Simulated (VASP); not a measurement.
# Born charge of KMgH3 from moved atoms, part 2 of 3

How much charge moves with an atom of KMgH3? The cell has space group Pm-3m. The start is a cell from a database of measured crystal structures.

VASP 6.6.1, plane waves and PAW; the level of theory is named at each step.

So far. Step 2 (Relaxation): The forces stay under 1e-4 eV/Å. Step 3 (Ground state): The cell has a gap of 2.07 eV on this mesh and a pressure of -3.2 GPa, which holds the misfit of the given cell and coordinates with this functional, and any error of cutoff, mesh and data sets.

### Step 4. Linear response

Level of this step: LDA; plane waves and PAW (K_sv, Mg, H) (VASP).

Perturbation theory (LEPSILON) gives the dielectric tensor with local fields, and the Born charges.

Contents of INCAR:

```
SYSTEM = KMgH3
PREC = Accurate
ENCUT = 400
EDIFF = 1E-08
NELM = 100
ISMEAR = 0
SIGMA = 0.01
LREAL = .FALSE.
ALGO = Normal
GGA = CA
NBANDS = 13
LWAVE = .FALSE.
LCHARG = .FALSE.
KPAR = 2
LEPSILON = .TRUE.
```

Contents of POSCAR:

```
KMgH3
1.0
    4.0250000000      0.0000000000      0.0000000000
    0.0000000000      4.0250000000      0.0000000000
    0.0000000000      0.0000000000      4.0250000000
K Mg H
1 1 3
Direct
    0.0000000000      0.0000000000      0.0000000000
    0.5000000000      0.5000000000      0.5000000000
    0.0000000000      0.5000000000      0.5000000000
    0.5000000000      0.0000000000      0.5000000000
    0.5000000000      0.5000000000      0.0000000000
```

Contents of KPOINTS:

```
Automatic mesh
0
Gamma
6 6 6
0 0 0
```

Potentials, in the order of the species: K_sv, Mg and H (PBE family, release 64).

Command:

```console
$ mpirun -np 2 vasp_std
```

The program printed:

```text
[... set-up lines as in an earlier step ...]
 entering main loop
       N       E                     dE             d eps       ncg     rms          rms(c)
[... 12 cycles as in an earlier step ...]
DAV:  13    -0.144686683629E+02    0.21295E-07   -0.28184E-07   669   0.349E-03    0.739E-04
DAV:  14    -0.144686683601E+02    0.27742E-08   -0.86491E-09   548   0.833E-04
   1 F= -.14468668E+02 E0= -.14468668E+02  d E =-.891411E-35
 Linear response reoptimize wavefunctions to high precision
DAV:   1    -0.144686683603E+02   -0.18156E-09   -0.15750E-09   610   0.236E-04
DAV:   2    -0.144686683603E+02   -0.24897E-10   -0.62453E-11   380   0.483E-05
 Linear response G [H, r] |phi>, progress :
  Direction:   1
       N       E                     dE             d eps       ncg     rms
RMM:   1    -0.423668075302E+02   -0.42367E+02    0.44746E+02  1036   0.941E+01
RMM:   2    -0.441642370437E+02   -0.17974E+01   -0.79924E+00  1009   0.202E+01
RMM:   3    -0.447201379143E+02   -0.55590E+00   -0.27444E+00  1165   0.694E+00
RMM:   4    -0.449108721705E+02   -0.19073E+00   -0.77924E-01  1149   0.309E+00
RMM:   5    -0.450109294266E+02   -0.10006E+00   -0.30151E-01  1176   0.164E+00
RMM:   6    -0.450322904795E+02   -0.21361E-01   -0.76853E-02  1186   0.899E-01
RMM:   7    -0.450374824885E+02   -0.51920E-02    0.13292E-01  1141   0.519E-01
RMM:   8    -0.450387181272E+02   -0.12356E-02    0.23260E-01  1162   0.282E-01
RMM:   9    -0.450390107730E+02   -0.29265E-03    0.13870E-01  1125   0.152E-01
RMM:  10    -0.450391279553E+02   -0.11718E-03    0.64164E-02  1087   0.770E-02
RMM:  11    -0.450391271881E+02    0.76718E-06    0.40667E-02  1019   0.428E-02
RMM:  12    -0.450391564227E+02   -0.29235E-04    0.12055E-02  1018   0.216E-02
RMM:  13    -0.450391525520E+02    0.38707E-05    0.10280E-02   976   0.127E-02
RMM:  14    -0.450391545229E+02   -0.19709E-05    0.19280E-03   965   0.707E-03
RMM:  15    -0.450391543217E+02    0.20123E-06    0.12979E-03   925   0.434E-03
RMM:  16    -0.450391543681E+02   -0.46420E-07    0.19328E-04   918   0.269E-03
RMM:  17    -0.450391544020E+02   -0.33892E-07    0.48097E-04   878   0.182E-03
RMM:  18    -0.450391543960E+02    0.60188E-08   -0.12425E-04   853   0.129E-03
RMM:  19    -0.450391545686E+02   -0.17268E-06   -0.33073E-05   804   0.102E-03
RMM:  20    -0.450391545497E+02    0.18927E-07   -0.24101E-05   790   0.838E-04
RMM:  21    -0.450391545170E+02    0.32730E-07    0.15793E-06   774   0.747E-04
RMM:  22    -0.450391545377E+02   -0.20720E-07    0.38078E-05   745   0.690E-04
RMM:  23    -0.450391544741E+02    0.63601E-07    0.43750E-05   718   0.658E-04
RMM:  24    -0.450391545136E+02   -0.39538E-07    0.72958E-05   693   0.638E-04
RMM:  25    -0.450391544327E+02    0.80925E-07    0.85445E-05   671   0.627E-04
 Linear response G [H, r] |phi>, progress :
  Direction:   2
       N       E                     dE             d eps       ncg     rms
RMM:   1    -0.463970011090E+02   -0.46397E+02    0.35753E+02  1026   0.938E+01
RMM:   2    -0.462411383490E+02    0.15586E+00   -0.69976E+00   998   0.192E+01
RMM:   3    -0.465747678215E+02   -0.33363E+00   -0.20701E+00  1162   0.597E+00
RMM:   4    -0.466748528481E+02   -0.10009E+00   -0.61819E-01  1158   0.232E+00
RMM:   5    -0.467052521644E+02   -0.30399E-01   -0.21987E-01  1188   0.123E+00
RMM:   6    -0.467117358867E+02   -0.64837E-02   -0.99090E-02  1177   0.683E-01
RMM:   7    -0.467137409321E+02   -0.20050E-02    0.31873E-03  1176   0.386E-01
RMM:   8    -0.467142571894E+02   -0.51626E-03    0.35059E-02  1145   0.210E-01
RMM:   9    -0.467144358860E+02   -0.17870E-03    0.21311E-02  1158   0.119E-01
RMM:  10    -0.467144991743E+02   -0.63288E-04    0.14049E-02  1115   0.681E-02
RMM:  11    -0.467145209155E+02   -0.21741E-04    0.78851E-03  1074   0.393E-02
RMM:  12    -0.467145256750E+02   -0.47595E-05    0.46674E-03  1037   0.235E-02
RMM:  13    -0.467145326042E+02   -0.69292E-05    0.19448E-03  1017   0.142E-02
RMM:  14    -0.467145328894E+02   -0.28518E-06    0.14897E-03   995   0.895E-03
RMM:  15    -0.467145356302E+02   -0.27408E-05   -0.97607E-05   960   0.585E-03
RMM:  16    -0.467145355345E+02    0.95754E-07   -0.17329E-04   951   0.397E-03
RMM:  17    -0.467145362855E+02   -0.75108E-06   -0.56993E-04   902   0.289E-03
RMM:  18    -0.467145358537E+02    0.43183E-06   -0.20830E-04   895   0.221E-03
RMM:  19    -0.467145359405E+02   -0.86762E-07   -0.19056E-04   854   0.182E-03
RMM:  20    -0.467145356537E+02    0.28675E-06   -0.18930E-04   815   0.156E-03
RMM:  21    -0.467145357743E+02   -0.12057E-06   -0.19716E-04   778   0.142E-03
RMM:  22    -0.467145354918E+02    0.28249E-06   -0.18727E-04   737   0.132E-03
RMM:  23    -0.467145354857E+02    0.60812E-08   -0.18017E-04   708   0.126E-03
RMM:  24    -0.467145353223E+02    0.16343E-06   -0.18241E-04   693   0.122E-03
RMM:  25    -0.467145353349E+02   -0.12586E-07   -0.17965E-04   685   0.120E-03
 Linear response G [H, r] |phi>, progress :
  Direction:   3
       N       E                     dE             d eps       ncg     rms
RMM:   1    -0.442916268646E+02   -0.44292E+02    0.32950E+02   984   0.873E+01
RMM:   2    -0.465422794139E+02   -0.22507E+01   -0.35015E+00   934   0.153E+01
RMM:   3    -0.467479396743E+02   -0.20566E+00   -0.11005E+00  1063   0.425E+00
RMM:   4    -0.467765676532E+02   -0.28628E-01   -0.31050E-01  1099   0.144E+00
RMM:   5    -0.467856977695E+02   -0.91301E-02   -0.10195E-01  1099   0.746E-01
RMM:   6    -0.467881817032E+02   -0.24839E-02   -0.29997E-02  1092   0.406E-01
RMM:   7    -0.467891744862E+02   -0.99278E-03    0.11601E-02  1041   0.196E-01
RMM:   8    -0.467893823800E+02   -0.20789E-03    0.88791E-03  1020   0.106E-01
RMM:   9    -0.467894357662E+02   -0.53386E-04    0.73439E-03  1007   0.536E-02
RMM:  10    -0.467894512651E+02   -0.15499E-04    0.62222E-03   965   0.299E-02
RMM:  11    -0.467894435851E+02    0.76800E-05    0.42170E-03   953   0.168E-02
RMM:  12    -0.467894526908E+02   -0.91057E-05    0.29093E-03   913   0.967E-03
RMM:  13    -0.467894539367E+02   -0.12459E-05    0.29440E-04   895   0.576E-03
RMM:  14    -0.467894552575E+02   -0.13208E-05    0.29318E-04   857   0.384E-03
RMM:  15    -0.467894562038E+02   -0.94631E-06    0.88341E-05   826   0.262E-03
RMM:  16    -0.467894563522E+02   -0.14834E-06    0.11685E-04   804   0.202E-03
RMM:  17    -0.467894565921E+02   -0.23990E-06    0.15656E-04   795   0.168E-03
RMM:  18    -0.467894563274E+02    0.26469E-06   -0.15891E-04   752   0.146E-03
RMM:  19    -0.467894566412E+02   -0.31385E-06    0.22958E-06   705   0.136E-03
RMM:  20    -0.467894561781E+02    0.46318E-06    0.32872E-05   690   0.130E-03
RMM:  21    -0.467894566525E+02   -0.47446E-06   -0.89623E-06   681   0.126E-03
[...]
RMM:   7    -0.570399729012E+00   -0.48815E-05   -0.93645E-05  1094   0.135E-02
RMM:   8    -0.570401103970E+00   -0.13750E-05    0.10678E-04  1053   0.651E-03
RMM:   9    -0.570401452024E+00   -0.34805E-06   -0.24877E-05  1038   0.320E-03
RMM:  10    -0.570401541791E+00   -0.89767E-07    0.18359E-05  1000   0.164E-03
RMM:  11    -0.570401558664E+00   -0.16873E-07   -0.32773E-06   913   0.782E-04
RMM:  12    -0.570401564633E+00   -0.59689E-08    0.18991E-06   807   0.428E-04
RMM:  13    -0.570401566092E+00   -0.14591E-08   -0.51858E-07   729   0.262E-04
RMM:  14    -0.570401566160E+00   -0.67342E-10    0.43431E-07   683   0.170E-04
RMM:  15    -0.570401566455E+00   -0.29527E-09   -0.12765E-07   653   0.135E-04
RMM:  16    -0.570401566051E+00    0.40421E-09    0.18473E-07   604   0.116E-04
RMM:  17    -0.570401565933E+00    0.11753E-09   -0.94594E-08   577   0.109E-04
 change of polarisation eV/A/(eV/A) component  2 :    -0.066     1.141    -0.181
 dielectric tensor                  component  2 :    -0.182     4.166    -0.503
 Linear response to external field (no local field effect), progress :
  Direction:   3
       N       E                     dE             d eps       ncg     rms          rms(c)
RMM:   1    -0.531721086169E+00   -0.53172E+00   -0.83434E-01  1138   0.369E+00
RMM:   2    -0.539350386021E+00   -0.76293E-02   -0.35524E-02  1000   0.693E-01
RMM:   3    -0.541037875898E+00   -0.16875E-02   -0.77290E-03  1048   0.222E-01
RMM:   4    -0.541372473514E+00   -0.33460E-03   -0.13528E-03  1101   0.768E-02
RMM:   5    -0.541423949664E+00   -0.51476E-04   -0.28673E-04  1056   0.315E-02
RMM:   6    -0.541432973955E+00   -0.90243E-05   -0.50152E-05   984   0.129E-02
RMM:   7    -0.541434828069E+00   -0.18541E-05   -0.26138E-06   929   0.614E-03
RMM:   8    -0.541435195241E+00   -0.36717E-06    0.31250E-06   923   0.277E-03
RMM:   9    -0.541435263105E+00   -0.67865E-07   -0.62651E-06   873   0.136E-03
RMM:  10    -0.541435278211E+00   -0.15105E-07    0.46934E-06   850   0.679E-04
RMM:  11    -0.541435283211E+00   -0.50009E-08   -0.21897E-06   800   0.381E-04
RMM:  12    -0.541435284329E+00   -0.11171E-08    0.12803E-06   717   0.243E-04
RMM:  13    -0.541435284943E+00   -0.61459E-09   -0.69355E-07   655   0.164E-04
RMM:  14    -0.541435285222E+00   -0.27840E-09    0.25845E-07   607   0.136E-04
RMM:  15    -0.541435284955E+00    0.26701E-09   -0.19068E-07   565   0.120E-04
RMM:  16    -0.541435285142E+00   -0.18728E-09    0.21381E-09   521   0.113E-04
 change of polarisation eV/A/(eV/A) component  3 :    -0.050    -0.181     1.083
 dielectric tensor                  component  3 :    -0.138    -0.503     4.005
 Linear response to external field, progress :
  Direction:   1
       N       E                     dE             d eps       ncg     rms          rms(c)
RMM:   1    -0.511858328680E+00   -0.51186E+00   -0.67590E-01  2282   0.400E+00
RMM:   2    -0.525830787910E+00   -0.13972E-01   -0.61857E-02  2047   0.845E-01    0.106E+00
RMM:   3    -0.513365396353E+00    0.12465E-01   -0.28000E-02  1867   0.946E-01    0.590E-01
RMM:   4    -0.538679664034E+00   -0.25314E-01   -0.15780E-02  1947   0.788E-01    0.122E-01
RMM:   5    -0.548071411085E+00   -0.93917E-02   -0.45054E-03  2137   0.289E-01    0.346E-02
RMM:   6    -0.548366803566E+00   -0.29539E-03   -0.99342E-04  2314   0.102E-01    0.390E-02
RMM:   7    -0.548532597667E+00   -0.16579E-03   -0.10419E-04  2208   0.311E-02    0.340E-02
RMM:   8    -0.549007925599E+00   -0.47533E-03    0.33060E-06  2007   0.301E-02    0.249E-02
RMM:   9    -0.548954691040E+00    0.53235E-04   -0.80376E-06  2197   0.117E-02    0.908E-03
RMM:  10    -0.548937969931E+00    0.16721E-04   -0.44502E-06  2199   0.727E-03    0.158E-03
RMM:  11    -0.548930133738E+00    0.78362E-05    0.13843E-08  2330   0.240E-03    0.110E-03
RMM:  12    -0.548927891079E+00    0.22427E-05    0.18524E-06  2297   0.105E-03    0.405E-04
RMM:  13    -0.548925873845E+00    0.20172E-05    0.60506E-07  2225   0.505E-04    0.932E-05
RMM:  14    -0.548925361712E+00    0.51213E-06    0.40024E-07  1921   0.254E-04    0.336E-05
RMM:  15    -0.548925048992E+00    0.31272E-06    0.19459E-07  1585   0.148E-04    0.126E-05
RMM:  16    -0.548924932878E+00    0.11611E-06    0.26041E-07  1322   0.108E-04    0.754E-06
 change of polarisation eV/A/(eV/A) component  1 :     0.995    -0.066    -0.126
 dielectric tensor                  component  1 :     3.761    -0.184    -0.349
 Linear response to external field, progress :
  Direction:   2
       N       E                     dE             d eps       ncg     rms          rms(c)
RMM:   1    -0.511874998702E+00   -0.51187E+00   -0.67607E-01  2282   0.400E+00
RMM:   2    -0.525829967385E+00   -0.13955E-01   -0.62196E-02  2057   0.851E-01    0.106E+00
RMM:   3    -0.513356156418E+00    0.12474E-01   -0.28215E-02  1865   0.947E-01    0.590E-01
RMM:   4    -0.538664689702E+00   -0.25309E-01   -0.15780E-02  1940   0.787E-01    0.122E-01
RMM:   5    -0.548069980719E+00   -0.94053E-02   -0.45459E-03  2132   0.290E-01    0.346E-02
RMM:   6    -0.548364082789E+00   -0.29410E-03   -0.98504E-04  2303   0.102E-01    0.391E-02
RMM:   7    -0.548532483893E+00   -0.16840E-03   -0.85098E-05  2209   0.314E-02    0.342E-02
RMM:   8    -0.549001435216E+00   -0.46895E-03   -0.51913E-05  2006   0.303E-02    0.251E-02
RMM:   9    -0.548955518949E+00    0.45916E-04    0.49319E-05  2196   0.117E-02    0.937E-03
RMM:  10    -0.548938689133E+00    0.16830E-04   -0.36667E-05  2176   0.753E-03    0.160E-03
RMM:  11    -0.548930740036E+00    0.79491E-05    0.12533E-05  2333   0.262E-03    0.124E-03
RMM:  12    -0.548927989687E+00    0.27503E-05   -0.30588E-06  2262   0.117E-03    0.335E-04
RMM:  13    -0.548925965618E+00    0.20241E-05    0.48688E-06  2187   0.551E-04    0.174E-04
RMM:  14    -0.548925353156E+00    0.61246E-06   -0.14351E-06  2090   0.298E-04    0.374E-05
RMM:  15    -0.548925071330E+00    0.28183E-06    0.14599E-06  1643   0.178E-04    0.155E-05
RMM:  16    -0.548924924993E+00    0.14634E-06   -0.38068E-07  1336   0.130E-04    0.930E-06
 change of polarisation eV/A/(eV/A) component  2 :    -0.066     0.995    -0.126
 dielectric tensor                  component  2 :    -0.184     3.761    -0.349
 Linear response to external field, progress :
  Direction:   3
       N       E                     dE             d eps       ncg     rms          rms(c)
RMM:   1    -0.511872348047E+00   -0.51187E+00   -0.67604E-01  2281   0.400E+00
RMM:   2    -0.525839602916E+00   -0.13967E-01   -0.62227E-02  2054   0.849E-01    0.106E+00
RMM:   3    -0.513382482957E+00    0.12457E-01   -0.28090E-02  1870   0.946E-01    0.590E-01
RMM:   4    -0.538674114153E+00   -0.25292E-01   -0.15693E-02  1947   0.787E-01    0.121E-01
RMM:   5    -0.548073622006E+00   -0.93995E-02   -0.45294E-03  2139   0.288E-01    0.345E-02
RMM:   6    -0.548366474948E+00   -0.29285E-03   -0.98350E-04  2317   0.101E-01    0.389E-02
RMM:   7    -0.548537954027E+00   -0.17148E-03   -0.10087E-04  2204   0.314E-02    0.337E-02
RMM:   8    -0.549003187150E+00   -0.46523E-03   -0.10672E-05  2005   0.298E-02    0.239E-02
RMM:   9    -0.548955084185E+00    0.48103E-04    0.29854E-05  2192   0.115E-02    0.869E-03
RMM:  10    -0.548937501790E+00    0.17582E-04   -0.16191E-06  2176   0.718E-03    0.152E-03
RMM:  11    -0.548930783460E+00    0.67183E-05    0.44424E-06  2330   0.251E-03    0.120E-03
RMM:  12    -0.548927753266E+00    0.30302E-05    0.41789E-06  2269   0.115E-03    0.337E-04
RMM:  13    -0.548925910715E+00    0.18426E-05    0.10973E-06  2148   0.536E-04    0.158E-04
RMM:  14    -0.548925205059E+00    0.70566E-06    0.55467E-08  2084   0.298E-04    0.353E-05
RMM:  15    -0.548924962678E+00    0.24238E-06    0.23223E-07  1619   0.176E-04    0.151E-05
RMM:  16    -0.548924844935E+00    0.11774E-06   -0.19540E-07  1373   0.132E-04    0.130E-05
RMM:  17    -0.548924751721E+00    0.93214E-07   -0.10259E-07  1183   0.115E-04    0.360E-06
 change of polarisation eV/A/(eV/A) component  3 :    -0.055    -0.137     0.995
 dielectric tensor                  component  3 :    -0.152    -0.381     3.761
 Born effective charges drift removed
```

Run time: 51 s. Hardware: 2 MPI ranks of AMD EPYC 9R45, shared host; peak memory 0.35 GiB; 100 s of CPU time.

OUTCAR, selected parts (step 4):

```text
The static configuration has the point symmetry O_h .

 Found     20 irreducible k-points:

   NELECT =      14.0000    total number of electrons

  Total       -1.2887905     -1.2887905     -1.2887905      0.0000000      0.0000000     -0.0000000
  in kB      -31.6661483    -31.6661483    -31.6661483      0.0000000      0.0000000     -0.0000000
  external PRESSURE =     -31.6661483 kB  Pullay stress =       0.0000000 kB

 MACROSCOPIC STATIC DIELECTRIC TENSOR (including local field effects in DFT)
 ------------------------------------------------------
           3.761246     0.000000    -0.000000
           0.000000     3.761246     0.000000
           0.000000     0.000000     3.761246
 ------------------------------------------------------

 PIEZOELECTRIC TENSOR (including local field effects)  for field in x, y, z        (C/m^2)
          XX          YY          ZZ          XY          YZ          ZX
  --------------------------------------------------------------------------------
  x     0.00000     0.00000     0.00000     0.00000     0.00000     0.00000
  y     0.00000     0.00000     0.00000     0.00000     0.00000     0.00000
  z     0.00000     0.00000     0.00000     0.00000     0.00000     0.00000

 BORN EFFECTIVE CHARGES (including local field effects) (in |e|, cummulative output)
 ---------------------------------------------------------------------------------
 ion    1
    1     0.98167    -0.00000     0.00000
    2     0.00000     0.98167    -0.00000
    3     0.00000     0.00000     0.98167
 ion    2
    1     1.89058     0.00000     0.00000
    2     0.00000     1.89058     0.00000
    3     0.00000     0.00000     1.89058
 ion    3
    1    -1.24434     0.00000     0.00000
    2    -0.00000    -0.81396    -0.00000
    3     0.00000    -0.00000    -0.81396
 ion    4
    1    -0.81396    -0.00000     0.00000
    2     0.00000    -1.24434     0.00000
    3    -0.00000     0.00000    -0.81396
 ion    5
    1    -0.81396    -0.00000     0.00000
    2    -0.00000    -0.81396     0.00000
    3     0.00000    -0.00000    -1.24434

[... 9 parts as in an earlier step ...]

[... 1 further part left out ...]
```

Energies printed during the response cycles are not total energies of the cell.

This step gave:

```yaml
fermi_energy: -0.2245 eV
```

Electronic dielectric tensor with local fields:

```
3.76 0.00 0.00
0.00 3.76 0.00
0.00 0.00 3.76
```

Born effective charge (e), principal values of the symmetric part by kind of site:

```csv
atom,atoms with these values,low,middle,high,mean
K1,1,0.98,0.98,0.98,0.98
Mg2,1,1.89,1.89,1.89,1.89
H3,3,-1.24,-0.81,-0.81,-0.96
```

In full for H3:

```
-1.24  0.00  0.00
 0.00 -0.81  0.00
 0.00  0.00 -0.81
```

The mean electronic (clamped-ion) dielectric constant is 3.76.

[end of part 2 of 3]

[Lines on the potential files, build, host, timing and source positions are cut from VASP's logs without a mark.]

[Logs are printed without paths, hosts, clocks, repeated set-up lines and the standing remarks that a program may print on its own settings, such as how far it seeks lower states.]

[Hosts, paths, dates, database ids (printed as entryN), source tags and the programs' standing remarks are cut or masked in the printed files.]
